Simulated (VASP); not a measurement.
# TePd (Pm-3m) in VASP: notebook, part 2 of 2

VASP 6.6.1.

## 3. Single point, PBEsol+U, collinear spin

The input, INCAR:

```
PREC = Accurate ; ENCUT = 500
EDIFF = 1E-6 ; ISMEAR = 0
SIGMA = 0.05 ; LREAL = False
LASPH = True ; NELM = 200
ALGO = Normal ; ISIF = 2
LWAVE = False ; LCHARG = False
ISPIN = 2 ; MAGMOM = 2 0
LORBIT = 11 ; NUPDOWN = 2.0
LMAXMIX = 4 ; LDAU = True
LDAUTYPE = 2 ; LDAUL = 2 -1
LDAUU = 3 0 ; LDAUJ = 0 0
LDAUPRINT = 1 ; GGA = PS
NBANDS = 19 ; GGA_COMPAT = False
```

The input, KPOINTS:

```
Automatic mesh
0
Gamma
  5 5 5
```

The input, POSCAR:

```
TePd
1.0
    3.6310931200      0.0000000000      0.0000000000
    0.0000000000      3.6310931200      0.0000000000
    0.0000000000      0.0000000000      3.6310931200
Pd Te
1 1
Direct
    0.0000000000      0.0000000000      0.0000000000
    0.5000000000      0.5000000000      0.5000000000
```

Potentials or basis: VASP PAW PBE potentials, release 64 (Pd, Te).

The run is started by

```sh
$ cat potpaw_PBE.64/Pd/POTCAR potpaw_PBE.64/Te/POTCAR > POTCAR
$ mpirun -np 1 vasp_std > vasp.out
```

OUTCAR:

```text
PREC = Accurate
   ENCUT = 500
   EDIFF = 1E-6
   ISMEAR = 0
   LREAL = False
   LASPH = True
   NELM = 200
   ISIF = 2
   ISPIN = 2
   LORBIT = 11
   NUPDOWN = 2.0
   GGA = PS

 ion  position               nearest neighbor table
   1  0.000  0.000  0.000-   2 3.14   2 3.14   2 3.14   2 3.14   2 3.14   2 3.14   2 3.14   2 3.14

   2  0.500  0.500  0.500-   1 3.14   1 3.14   1 3.14   1 3.14   1 3.14   1 3.14   1 3.14   1 3.14

  LATTYP: Found a simple cubic cell.
 ALAT       =     3.6310931200

  Lattice vectors:

[... 675 lines left out ...]
  external PRESSURE =     -71.0185510 kB  Pullay stress =       0.0000000 kB

 VOLUME and BASIS-vectors are now :
 -----------------------------------------------------------------------------
  energy-cutoff  :      500.00
  volume of cell :       47.88
      direct lattice vectors                 reciprocal lattice vectors
     3.631093120  0.000000000  0.000000000     0.275399161  0.000000000  0.000000000
     0.000000000  3.631093120  0.000000000     0.000000000  0.275399161  0.000000000
     0.000000000  0.000000000  3.631093120     0.000000000  0.000000000  0.275399161

 POSITION                                       TOTAL-FORCE (eV/Angst)
 -----------------------------------------------------------------------------------
      0.00000      0.00000      0.00000         0.000000      0.000000      0.000000
      1.81555      1.81555      1.81555         0.000000      0.000000      0.000000
 -----------------------------------------------------------------------------------
    total drift:                               -0.000000      0.000000     -0.000000

  FREE ENERGIE OF THE ION-ELECTRON SYSTEM (eV)
  ---------------------------------------------------
  free  energy   TOTEN  =        -6.3645303350 eV

  energy  without entropy=       -6.3616078545  energy(sigma->0) =       -6.36306909

 total charge

# of ion       s       p       d       tot
------------------------------------------
    1        0.249   0.196   8.819   9.264
    2        1.411   1.805   0.037   3.254
--------------------------------------------------
tot          1.661   2.001   8.856  12.518

 magnetization (x)

# of ion       s       p       d       tot
------------------------------------------
    1        0.001   0.044   0.674   0.720
    2        0.042   0.735   0.007   0.784
--------------------------------------------------
tot          0.044   0.779   0.681   1.504
```

OSZICAR:

```text
N       E                     dE             d eps       ncg     rms          rms(c)
DAV:   1     0.755449096513E+02    0.75545E+02   -0.64855E+03   760   0.701E+02
DAV:   2    -0.329855180743E+01   -0.78843E+02   -0.71942E+02   896   0.157E+02
DAV:   3    -0.592338460420E+01   -0.26248E+01   -0.25993E+01   936   0.284E+01
DAV:   4    -0.595113335405E+01   -0.27749E-01   -0.27740E-01   908   0.319E+00
DAV:   5    -0.595168259757E+01   -0.54924E-03   -0.54923E-03   916   0.456E-01    0.953E+00
DAV:   6    -0.644852265586E+01   -0.49684E+00   -0.24810E+00   815   0.566E+00    0.471E+00
DAV:   7    -0.634716302404E+01    0.10136E+00   -0.36910E-01   824   0.502E+00    0.290E+00
DAV:   8    -0.636144219869E+01   -0.14279E-01   -0.76273E-02   829   0.149E+00    0.199E+00
DAV:   9    -0.636555636442E+01   -0.41142E-02   -0.51987E-03   842   0.447E-01    0.843E-01
DAV:  10    -0.636469871420E+01    0.85765E-03   -0.33554E-03   816   0.423E-01    0.270E-01
DAV:  11    -0.636453556210E+01    0.16315E-03   -0.84924E-04   839   0.142E-01    0.769E-02
DAV:  12    -0.636452576104E+01    0.98011E-05   -0.13506E-04   841   0.695E-02    0.317E-02
DAV:  13    -0.636452955950E+01   -0.37985E-05   -0.13860E-05   848   0.193E-02    0.174E-02
DAV:  14    -0.636453033498E+01   -0.77548E-06   -0.13443E-06   652   0.535E-03
   1 F= -.63645303E+01 E0= -.63630691E+01  d E =-.292248E-02  mag=     2.0000
```

It took 36 s on 1 thread of AMD EPYC 7R43 (Zen 3), shared host; peak memory 0.14 GiB.

What came out:

| Property | Result |
| --- | --- |
| Free energy | -6.3645 eV |
| Pressure | -7.1 GPa |
| Net moment | 2.00 μB per cell |
| Site moments | Pd +0.72; Te +0.78 μB |
| Valence electrons inside the program's atomic spheres | Pd 9.26; Te 3.25 |

Eigenvalues of the final occupation matrices:
| site | spin | trace | eigenvalues |
| --- | --- | --- | --- |
| site 1 d | 1 | 4.77 | 0.94 0.94 0.96 0.96 0.96 |
| site 1 d | 2 | 4.09 | 0.78 0.78 0.78 0.88 0.88 |

Caveat: the cell stands under tension; the PAW data sets were made with another functional, which shifts forces and pressure a little; spin-orbit coupling is left out, which moves the levels of the heavy elements; the total moment is fixed, so each spin has its own Fermi level and the state may be an excited one; the U is typed as a test and isn't derived for this compound.
